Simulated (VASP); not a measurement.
A convergence study with VASP on CoO (rock salt, AFM-II order): one setting is varied, all else stays as given below, so the limit is that of these other settings.

```xyz
4
Lattice="4.2600 2.1300 2.1300 2.1300 4.2600 2.1300 2.1300 2.1300 4.2600" Properties=species:S:1:pos:R:3 pbc="T T T"
Co     0.0000     0.0000     0.0000
Co     4.2600     4.2600     4.2600
O      2.1300     2.1300     2.1300
O      6.3900     6.3900     6.3900
```
Starting moments (μB, in the order of the record's atoms Co Co O O): 3.0 -3.0 0.0 0.0.

All values below come from PBE GGA, VASP's PBE PAW potentials (set 64) (plane waves; VASP). The tightest run used: 700 eV cut-off, 11×11×11 Γ-centred mesh, tetrahedra with Blöchl corrections, potentials Co O.

Problem. The settings run are 3×3×3 mesh; 4×4×4 mesh; 5×5×5 mesh; 6×6×6 mesh; 7×7×7 mesh; 8×8×8 mesh; 9×9×9 mesh; 10×10×10 mesh; 11×11×11 mesh. From which on does the stress (every component) stay within 0.5 GPa of the tightest run?

Solution. From 4×4×4 mesh on: it is off by 0.28 there and by no more than 0.5 in any finer run, while 3×3×3 mesh is off by 1.19.
| setting | E (eV/atom) | pressure (GPa) | irreducible k-points | difference judged (GPa) |
|---|---|---|---|---|
| 3×3×3 mesh | -6.5863 | -2.21 | 6 | 1.19 |
| 4×4×4 mesh | -6.5957 | -2.86 | 13 | 0.28 |
| 5×5×5 mesh | -6.5967 | -2.74 | 19 | 0.46 |
| 6×6×6 mesh | -6.5975 | -2.81 | 32 | 0.35 |
| 7×7×7 mesh | -6.5981 | -3.01 | 44 | 0.18 |
| 8×8×8 mesh | -6.5976 | -2.96 | 65 | 0.21 |
| 9×9×9 mesh | -6.5979 | -3.08 | 85 | 0.07 |
| 10×10×10 mesh | -6.5978 | -3.13 | 116 | 0.02 |
| 11×11×11 mesh | -6.5979 | -3.14 | 146 | 0.00 |

The compound is CoO in the rock salt, AFM-II order structure. The cell was not relaxed at this level.
